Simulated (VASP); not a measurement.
# SrZn2Ge2 with r2SCAN + rVV10: from relaxation to properties, part 3 of 8

Aim: relax SrZn2Ge2, then compute properties on the relaxed cell. The start is a computed cell from the Materials Project.

VASP 6.6.1; r2SCAN with rVV10; plane waves and PAW (Sr_sv, Zn, Ge_d).

Still holding for the runs below: The k-mesh is coarse for a metal.

So far. Step 2 (Relaxing cell and atoms (r2SCAN + rVV10)): It ends with a largest force of 0.009 eV/Å and a pressure of 0.05 GPa. Step 3 (Second relaxation): It ends with a largest force of 0.009 eV/Å and a pressure of 0.01 GPa. The volume moved by under 0.01 %: the run met its threshold at the first step.

### Step 4. Single point with fields (r2SCAN + rVV10)

A single point on the relaxed cell gives a clean self-consistent state, with density, ELF and potential written out.

The input, INCAR:

```
SYSTEM = SrZn2Ge2
PREC = Accurate
ENCUT = 410
EDIFF = 1E-06
NELM = 100
ISMEAR = 1
SIGMA = 0.2
LREAL = .FALSE.
ALGO = Normal
METAGGA = R2SCAN
LUSE_VDW = .TRUE.
IVDW_NL = 2
BPARAM = 11.95
CPARAM = 0.0093
LASPH = .TRUE.
NBANDS = 38
LORBIT = 11
LWAVE = .FALSE.
LCHARG = .TRUE.
ISIF = 2
LELF = .TRUE.
LVHAR = .TRUE.
```

The input, POSCAR:

```
SrZn2Ge2
1.0
   -4.3739000994      0.0000000000      0.0000000000
    0.0000000000      4.3739000994      0.0000000000
    2.1869500497     -2.1869500497     -5.1946402466
Sr Zn Ge
1 2 2
Direct
    0.0000000000      0.0000000000      0.0000000000
    0.2500000000      0.7500000000      0.5000000000
    0.7500000000      0.2500000000      0.5000000000
    0.3798874550      0.3798874550      0.7597749100
    0.6201125450      0.6201125450      0.2402250900
```

The input, KPOINTS:

```
Automatic mesh
0
Gamma
5 5 5
0 0 0
```

Potentials, in the order of the species: Sr_sv, Zn and Ge_d (PBE family, release 64).

Launch:

```sh
$ mpirun -np 4 vasp_std
```

The program printed:

```text
[banner, memory and clock lines left out]
running    4 mpi-ranks, on    1 nodes
 distrk:  each k-point on    4 cores,    1 groups
 distr:  one band on    1 cores,    4 groups

 POSCAR found type information on POSCAR SrZnGe
 POSCAR found :  3 types and       5 ions
 [... a notice as in an earlier step ...]

 [... a notice as in an earlier step ...]

 LDA part: xc-table for (None), standard interpolation
|                                                                             |
|           W    W    AA    RRRRR   N    N  II  N    N   GGGG   !!!           |
|           W    W   A  A   R    R  NN   N  II  NN   N  G    G  !!!           |
|           W    W  A    A  R    R  N N  N  II  N N  N  G       !!!           |
|           W WW W  AAAAAA  RRRRR   N  N N  II  N  N N  G  GGG   !            |
|           WW  WW  A    A  R   R   N   NN  II  N   NN  G    G                |
|           W    W  A    A  R    R  N    N  II  N    N   GGGG   !!!           |
|                                                                             |
|     The number of bands has been changed from the values supplied in        |
|     The orbitals not found in the WAVECAR file will be initialized with     |
|     random numbers, which is usually adequate. For correlated               |
|     calculations, however, you should redo the groundstate calculation.     |
|     I found NBANDS = 38. Now, NBANDS = 40.                                  |
|                                                                             |

 POSCAR, INCAR and KPOINTS ok, starting setup
 FFT: planning ... GRIDC
 FFT: planning ... GRID_SOFT
 FFT: planning ... GRID
 WAVECAR not read
 entering main loop
       N       E                     dE             d eps       ncg     rms          rms(c)
Total rVV10 correction in eV:      1.6949202    63.9978350
DAV:   1     0.490447864734E+03    0.49045E+03   -0.26195E+04  1696   0.305E+03
DAV:   2     0.193326561677E+02   -0.47112E+03   -0.45103E+03  1440   0.759E+02
DAV:   3    -0.658004680914E+02   -0.85133E+02   -0.84044E+02  1592   0.194E+02
DAV:   4    -0.703188161351E+02   -0.45183E+01   -0.44921E+01  1880   0.491E+01
DAV:   5    -0.704757212730E+02   -0.15691E+00   -0.15679E+00  2024   0.860E+00    0.165E+01
Total rVV10 correction in eV:      1.6833518    63.9978347
DAV:   6    -0.611025892174E+02    0.93731E+01   -0.73944E+00  2104   0.349E+01    0.936E+00
Total rVV10 correction in eV:      1.6914965    63.9978347
DAV:   7    -0.610299359723E+02    0.72653E-01   -0.14044E+00  1688   0.122E+01    0.456E+00
Total rVV10 correction in eV:      1.6955257    63.9978347
DAV:   8    -0.610503736589E+02   -0.20438E-01   -0.14656E-01  1768   0.246E+00    0.990E-01
Total rVV10 correction in eV:      1.6954969    63.9978347
DAV:   9    -0.610495712029E+02    0.80246E-03   -0.20948E-02  1904   0.160E+00    0.484E-01
Total rVV10 correction in eV:      1.6956094    63.9978347
DAV:  10    -0.610502151099E+02   -0.64391E-03   -0.53365E-03  1896   0.593E-01    0.128E-01
Total rVV10 correction in eV:      1.6956348    63.9978347
DAV:  11    -0.610501414456E+02    0.73664E-04   -0.41102E-04  1888   0.183E-01    0.353E-02
Total rVV10 correction in eV:      1.6958044    63.9978347
DAV:  12    -0.610501649657E+02   -0.23520E-04   -0.60506E-05  1832   0.675E-02    0.162E-02
Total rVV10 correction in eV:      1.6958298    63.9978347
DAV:  13    -0.610501657684E+02   -0.80268E-06   -0.66973E-06  1600   0.192E-02
Total rVV10 correction in eV:      1.6958551    63.9978347
Total rVV10 correction in eV:      1.6958493    63.9978347
   1 F= -.61050166E+02 E0= -.61049373E+02  d E =-.237738E-02
```

Wall time 45 s (4 MPI ranks of AMD EPYC 9R45, shared host); peak memory 0.73 GiB.

OUTCAR, selected parts (step 4):

```text
The static configuration has the point symmetry D_4h.

 Found     18 irreducible k-points:

   k-points           NKPTS =     18   k-points in BZ     NKDIM =     18   number of bands    NBANDS=     40

   NELECT =      62.0000    total number of electrons

 E-fermi :   4.8695

 k-point     1 :       0.0000    0.0000    0.0000
  band No.  band energies     occupation
    ...
     29       2.1076      2.00000
     30       4.1395      2.00000
     31       4.1395      2.00000
     32       4.3402      2.00117
     33       4.8007      1.54570
     34       6.3432     -0.00000
     35       7.4256     -0.00000
     36       8.6288     -0.00000
     37       9.7298      0.00000
     38      10.6204      0.00000
    ...

 k-point     2 :       0.2000    0.0000    0.0000
  band No.  band energies     occupation
    ...
     27      -0.4464      2.00000
     28       0.8633      2.00000
     29       2.4003      2.00000
     30       2.8090      2.00000
     31       3.8784      2.00000
     32       5.1555     -0.06123
     33       6.1813     -0.00000
     34       7.1205     -0.00000
     35       8.7796     -0.00000
     36       9.0852      0.00000
    ...

  Total        0.0476911      0.0476911      0.0616365      0.0000000      0.0000000     -0.0000000
  in kB        0.7688730      0.7688730      0.9937006      0.0000000      0.0000000     -0.0000000
  external PRESSURE =       0.8438155 kB  Pullay stress =       0.0000000 kB

 POSITION                                       TOTAL-FORCE (eV/Angst)
 -----------------------------------------------------------------------------------
      0.00000      0.00000      0.00000        -0.000000     -0.000000     -0.000000
      0.00000      2.18695     -2.59732        -0.000000      0.000000     -0.000000
     -2.18695      0.00000     -2.59732         0.000000      0.000000     -0.000000
     -0.00000      0.00000     -3.94676         0.000000     -0.000000      0.007883
     -2.18695      2.18695     -1.24788        -0.000000      0.000000     -0.007883
 -----------------------------------------------------------------------------------
    total drift:                               -0.000000      0.000000     -0.000000

  FREE ENERGIE OF THE ION-ELECTRON SYSTEM (eV)
  ---------------------------------------------------
  free  energy   TOTEN  =       -61.0501657684 eV

  energy  without entropy=      -61.0477883881  energy(sigma->0) =      -61.04937331

[... 8 parts as in an earlier step ...]

[... 5 further parts left out ...]
```

Numbers from this step:

| Property | Result |
| --- | --- |
| SCF cycles | 13 |
| bands | 40 |
| pressure | 0.08438 GPa |

Valence electrons inside each PAW sphere by angular momentum. Sphere charges, by row:

| atom | s (e) | p (e) | d (e) | tot (e) |
| --- | --- | --- | --- | --- |
| Sr1 | 2.006 | 5.855 | 0.237 | 8.097 |
| Zn2 | 0.595 | 0.481 | 9.738 | 10.81 |
| Zn3 | 0.595 | 0.481 | 9.738 | 10.81 |
| Ge4 | 1.1 | 1.316 | 10.01 | 12.42 |
| Ge5 | 1.1 | 1.316 | 10.01 | 12.42 |

ELF in the ac plane of the conventional cell at fractional y = 0.000, with atoms of Sr and Zn and Ge within 0.2 Å of it. It is the smooth field of the valence electrons, not physical close to the nuclei.

Ten even steps from '_' (0.01) to '@' (0.81), each cell a mean:
```
##@@@@**..__________--%%@@%%
@@@@##--__..::::..__..++%%@@
==--..__..--====--::..__::==
______..::--::::----::..____
__....::::::......::::::....
------::::..______..::------
==++++==::..______::--++++++
--++****==::::::::--++**++==
::::++####++----==**##**==::
..::++**##++====++**##**==::
==++++**++--::..::==****++++
####**++--::____..::==**####
******++==::......--++******
--==++****==--::--++**++++--
::::++**##**====++**##**--..
::--**##**==--::--++##**++::
==++**++--::......::==**++++
======--::..______..::==++==
::::::::::..______::::::::::
____..::::::::::::::::..____
______..::----------::______
##**--....::------..__..++##
@@@@@@==____......__::##@@@@
**%%@@##..__________==@@@@##
```
Columns run along a (4.4 Å), rows up along c (10.4 Å), edges of the conventional cell, whose origin can differ from the input's. Atoms in or near the plane, at fractional coordinates: Sr at (0.00, 0.00), Zn at (0.50, 0.25), Zn at (0.50, 0.75), Ge at (0.00, 0.62), Ge at (0.00, 0.38).

Valence density in the ac plane of the conventional cell at fractional y = 0.000, with atoms of Sr and Zn and Ge within 0.2 Å of it. It is the smooth field of the valence electrons, not physical close to the nuclei.

Ten steps, logarithmic in the rise over the least value, from '_' (0 e/Å³) to '@' (16 e/Å³), each cell a mean:
```
****==::____________..--++**
++==--..______________::--==
....____________________....
________....::::....________
________..==**##++--..______
____....--##@@@@%%++::..____
::::....--**%%@@##==::....::
##++--::::::==++--::::::==**
@@%%++::............::--##@@
@@%%++::..________....--**@@
**++::....__________..::--++
::::....______________..::::
--::::..____________....::--
##**--::..__________..::++##
@@%%++::....____....::--##@@
@@##==::::..::::::..::--**%%
++==::::::==**##++--::::--==
........--##@@@@%%++::......
______..::**%%@@##==....____
________..::==++--::..______
__________........__________
--::..________________..::--
++++==::____________..::==++
****++--____________..==++**
```
Columns run along a (4.4 Å), rows up along c (10.4 Å), edges of the conventional cell, whose origin can differ from the input's. Atoms in or near the plane, at fractional coordinates: Sr at (0.00, 0.00), Zn at (0.50, 0.25), Zn at (0.50, 0.75), Ge at (0.00, 0.62), Ge at (0.00, 0.38).

Electrostatic potential energy in the ac plane of the conventional cell at fractional y = 0.000, with atoms of Sr and Zn and Ge within 0.2 Å of it. With pseudopotentials it is smooth inside the atoms' cores, unlike the true potential.

Values in eV, 24 rows by 14 columns, each cell a mean:
```
-28 -24 -17 -10  -4   0   1   2   1  -1  -6 -13 -20 -26
-18 -16 -11  -6  -2   1   2   2   1   0  -3  -8 -13 -17
 -8  -7  -4  -2   0   1   1   1   1   0  -1  -3  -5  -7
 -1  -1   0   0  -1  -3  -5  -6  -4  -2   0   0  -1  -1
  1   1   1  -1  -5 -11 -11 -10 -11  -9  -3   0   1   1
  0   0   0  -2  -9 -11  -8  -7  -9 -11  -6  -1   1   0
 -8  -5  -2  -3  -9 -11  -9  -8 -10 -11  -5  -2  -3  -7
-39 -31 -15  -4  -4  -8 -10 -11 -10  -6  -3  -7 -23 -36
-51 -48 -31  -8  -1  -1  -2  -2  -1  -1  -3 -18 -41 -50
-51 -47 -30  -8   0   2   2   2   2   1  -2 -17 -39 -50
-34 -26 -12  -2   1   2   2   2   2   2   0  -5 -19 -31
 -7  -5  -2   1   2   2   2   2   2   2   1   0  -3  -6
-15 -10  -3   0   1   2   2   2   2   2   1  -1  -6 -13
-44 -37 -19  -4   1   2   2   2   2   1  -1  -9 -28 -42
-51 -49 -32  -9   0   1   1   1   1   1  -2 -19 -42 -51
-49 -44 -26  -7  -2  -3  -5  -6  -4  -2  -3 -14 -36 -48
-27 -20  -8  -3  -6 -11 -11 -10 -11  -9  -4  -4 -13 -24
 -2  -1  -1  -3  -9 -11  -8  -7  -9 -11  -6  -1  -1  -2
  1   1   1  -2  -8 -11  -9  -8 -10 -11  -5   0   1   1
  0   0   1   0  -3  -8 -10 -11 -10  -6  -1   0   1   0
 -3  -3  -1   0   0  -1  -2  -2  -1   0   0  -1  -2  -3
-12 -10  -7  -3   0   1   2   2   1   0  -1  -5  -8 -11
-22 -19 -14  -8  -3   0   2   2   1  -1  -5 -11 -16 -21
-31 -26 -18 -11  -4   0   1   2   1  -2  -7 -14 -22 -29
```
Columns run along a (4.4 Å; values clipped at the 3rd and 97th percentile), rows up along c (10.4 Å), edges of the conventional cell, whose origin can differ from the input's. Atoms in or near the plane, at fractional coordinates: Sr at (0.00, 0.00), Zn at (0.50, 0.25), Zn at (0.50, 0.75), Ge at (0.00, 0.62), Ge at (0.00, 0.38).

In this run the pressure is 0.08 GPa, small enough to go on.

(Part 3 of 8 ends here.)

[Lines on the potential files, build, host, timing and source positions are cut from VASP's logs without a mark.]

[Logs are printed without paths, hosts, clocks, repeated set-up lines and the standing remarks that a program may print on its own settings, such as how far it seeks lower states.]

[Hosts, paths, dates, database ids (printed as entryN), source tags and the programs' standing remarks are cut or masked in the printed files.]

[A measured line is paired with the nearest computed mode of its activity, which favours agreement.]

[In band tables of VASP the shares of atoms and orbitals are scaled to a sum of 1 inside the atoms' spheres.]
